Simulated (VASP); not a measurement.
Output of a VASP run:

### OUTCAR
```
 ion  position               nearest neighbor table
   1  0.333  0.667  0.250-   2 2.66   2 2.66   2 2.66   2 2.66   2 2.66   2 2.66
   2  0.667  0.333  0.750-   1 2.66   1 2.66   1 2.66   1 2.66   1 2.66   1 2.66
  LATTYP: Found a base centered orthorhombic cell.
 ALAT       =     2.7327860112
 B/A-ratio  =     1.7234337545
 C/A-ratio  =     1.5682111060
 Subroutine PRICEL returns:
 Original cell was already a primitive cell.
 Subroutine GETGRP returns: Found  8 space group operations
The static configuration has the point symmetry C_2h.
 The point group associated with its full space group is D_2h.
The dynamic configuration has the point symmetry C_2h.
 Subroutine INISYM returns: Found  8 space group operations
 Subroutine IBZKPT returns following result:
 Found    285 irreducible k-points:

 Following reciprocal coordinates:
            Coordinates               Weight
  0.000000  0.000000  0.000000      1.000000
  0.071429  0.000000  0.000000      4.000000
  0.142857  0.000000  0.000000      4.000000
  0.214286 -0.000000  0.000000      4.000000
  0.285714  0.000000  0.000000      4.000000
  0.357143 -0.000000  0.000000      4.000000
  0.428571 -0.000000  0.000000      4.000000
  0.500000  0.000000  0.000000      2.000000
  0.071429  0.071429  0.000000      2.000000
  0.142857  0.071429  0.000000      4.000000
  0.214286  0.071429  0.000000      4.000000
  0.285714  0.071429  0.000000      4.000000
  0.357143  0.071429  0.000000      4.000000
  0.428571  0.071429  0.000000      4.000000
  0.500000  0.071429  0.000000      4.000000
 -0.428571  0.071429  0.000000      4.000000
 -0.357143  0.071429  0.000000      4.000000
 -0.285714  0.071429  0.000000      4.000000
 -0.214286  0.071429  0.000000      4.000000
 -0.142857  0.071429  0.000000      4.000000
 -0.071429  0.071429  0.000000      2.000000
  0.142857  0.142857  0.000000      2.000000
  0.214286  0.142857  0.000000      4.000000
  0.285714  0.142857  0.000000      4.000000
  0.357143  0.142857  0.000000      4.000000
  0.428571  0.142857  0.000000      4.000000
  0.500000  0.142857  0.000000      4.000000
 -0.428571  0.142857  0.000000      4.000000
 -0.357143  0.142857  0.000000      4.000000
 -0.285714  0.142857  0.000000      4.000000
 -0.214286  0.142857  0.000000      4.000000
 -0.142857  0.142857  0.000000      2.000000
  0.214286  0.214286  0.000000      2.000000
  0.285714  0.214286  0.000000      4.000000
  0.357143  0.214286  0.000000      4.000000
  0.428571  0.214286  0.000000      4.000000
  0.500000  0.214286  0.000000      4.000000
 -0.428571  0.214286  0.000000      4.000000
 -0.357143  0.214286  0.000000      4.000000
 -0.285714  0.214286  0.000000      4.000000
   k-points           NKPTS =    285   k-points in BZ     NKDIM =    285   number of bands    NBANDS=     18
   number of dos      NEDOS =    301   number of ions     NIONS =      2
   total plane-waves  NPLWV =  12800
   dimension x,y,z NGX =    20 NGY =   20 NGZ =   32
   dimension x,y,z NGXF=    40 NGYF=   40 NGZF=   64
   ions per type =               2
   PREC   = accura    normal or accurate (medium, high low for compatibility)
   ISTART =      0    job   : 0-new  1-cont  2-samecut
   ICHARG =      2    charge: 1-file 2-atom 10-const
   ISPIN  =      1    spin polarized calculation?
   LNONCOLLINEAR =      F non collinear calculations
   LSORBIT =      F    spin-orbit coupling
   INIWAV =      1    electr: 0-lowe 1-rand  2-diag
   ENCUT  =  480.0 eV  35.28 Ry    5.94 a.u.   4.86  4.86  7.66*2*pi/ulx,y,z
   NELM   =    100;   NELMIN=  2; NELMDL= -5     # of ELM steps
   EDIFF  = 0.1E-06   stopping-criterion for ELM
   LREAL  =      F    real-space projection
   NLSPLINE    = F    spline interpolate recip. space projectors
   LMAXMIX     =    4 max onsite mixed and CHGCAR
   VOSKOWN=      0    Vosko Wilk Nusair interpolation
   EDIFFG = 0.1E-05   stopping-criterion for IOM
...
```

File OSZICAR:
```
       N       E                     dE             d eps       ncg     rms          rms(c)
DAV:   1     0.272767360696E+03    0.27277E+03   -0.17464E+04 10268   0.163E+03
DAV:   2    -0.134804573556E+02   -0.28625E+03   -0.28071E+03 10836   0.479E+02
DAV:   3    -0.197649528626E+02   -0.62845E+01   -0.61123E+01 10786   0.762E+01
DAV:   4    -0.198243963721E+02   -0.59444E-01   -0.59349E-01 12576   0.673E+00
DAV:   5    -0.198253405903E+02   -0.94422E-03   -0.94417E-03 11146   0.752E-01    0.171E+01
DAV:   6    -0.185525501316E+02    0.12728E+01   -0.34715E+00 10352   0.195E+01    0.437E+00
DAV:   7    -0.184703754895E+02    0.82175E-01   -0.25925E-01 10528   0.480E+00    0.106E+00
DAV:   8    -0.184622816429E+02    0.80938E-02   -0.67511E-03 10566   0.975E-01    0.210E-01
DAV:   9    -0.184622249071E+02    0.56736E-04   -0.56531E-04 13100   0.254E-01    0.481E-02
DAV:  10    -0.184622326428E+02   -0.77357E-05   -0.19905E-05 11280   0.457E-02    0.188E-02
DAV:  11    -0.184622379100E+02   -0.52672E-05   -0.15206E-06 11030   0.110E-02    0.267E-03
DAV:  12    -0.184622378701E+02    0.39910E-07   -0.48317E-08  6162   0.174E-03
   1 F= -.18462238E+02 E0= -.18461792E+02  d E =-.133794E-02
```

**OUTCAR**
```
------------------------ aborting loop because EDIFF is reached ----------------------------------------
  FORCE on cell =-STRESS in cart. coord.  units (eV):
  Direction    XX          YY          ZZ          XY          YZ          ZX
  --------------------------------------------------------------------------------------
  Total       -0.3034354      0.0141604      0.0333797      0.0000000     -0.0000000      0.0000000
  in kB      -17.6275065      0.8226203      1.9391322      0.0000000     -0.0000000      0.0000000
  external PRESSURE =      -4.9552513 kB  Pullay stress =       0.0000000 kB
  volume of cell :       27.58
      direct lattice vectors                 reciprocal lattice vectors
     1.366393006 -2.354887828  0.000000000     0.365926932 -0.212324338  0.000000000
     1.366393006  2.354887828  0.000000000     0.365926932  0.212324338  0.000000000
     0.000000000  0.000000000  4.285585373     0.000000000  0.000000000  0.233340352
 POSITION                                       TOTAL-FORCE (eV/Angst)
 -----------------------------------------------------------------------------------
      1.36639      0.78496      1.07140         0.000000      0.022850      0.000000
      1.36639     -0.78496      3.21419         0.000000     -0.022850     -0.000000
 -----------------------------------------------------------------------------------
    total drift:                                0.000000     -0.000000      0.000000
  FREE ENERGIE OF THE ION-ELECTRON SYSTEM (eV)
  ---------------------------------------------------
  free  energy   TOTEN  =       -18.4622378701 eV

  energy  without entropy=      -18.4608999274  energy(sigma->0) =      -18.46179189
```
(Selected blocks of OUTCAR.)

POSCAR:
```
Ru
1
    1.3663930056    -2.3548878277     0.0000000000
    1.3663930056     2.3548878277     0.0000000000
    0.0000000000     0.0000000000     4.2855853732
Ru
2
Direct
  0.3333330000   0.6666670000   0.2500000000
  0.6666670000   0.3333330000   0.7500000000
```

**Question.** Write an INCAR and KPOINTS that could have produced this output.

**Answer.** One answer among several that fit: the input of the run itself, PBE GGA, plane waves, VASP's PBE PAW potentials (set 64).

INCAR:
```
SYSTEM = Ru
PREC = Accurate
ENCUT = 480
EDIFF = 1E-7
NELM = 100
ALGO = Normal
LREAL = .FALSE.
LASPH = .TRUE.
ISMEAR = 1
SIGMA = 0.1
GGA = PE
LMAXMIX = 4
LWAVE = .FALSE.
LCHARG = .FALSE.
ISIF = 2
```

File KPOINTS:
```
K-points
0
G
 14 14 8
0 0 0
```

POTCAR, in this order: Ru_pv (PBE.64 set). Program: vasp_std.

The compound is Ru in the hcp structure. This cell was strained or had an atom moved on purpose.
